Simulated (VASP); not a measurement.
Enthalpies of C started in several structure types, each of which keeps its space group, in meV/atom over the graphite form. These are r2SCAN meta-GGA, VASP's PBE PAW potentials (set 64) (plane waves; VASP) values and carry that method's errors.

```tsv
P (GPa)	diamond	graphite
0	111	0
5	17	0
10	-58	0
20	-182	0
30	-284	0
45	-408	0
```

Task: Which of these forms is stable at each pressure?

Result: The graphite form is lowest at zero pressure; diamond takes over from graphite near 6 GPa (by linear interpolation, static lattice, among these forms alone).

Structures that changed their space group on the way, and pressures that one of them lacks, are left out.
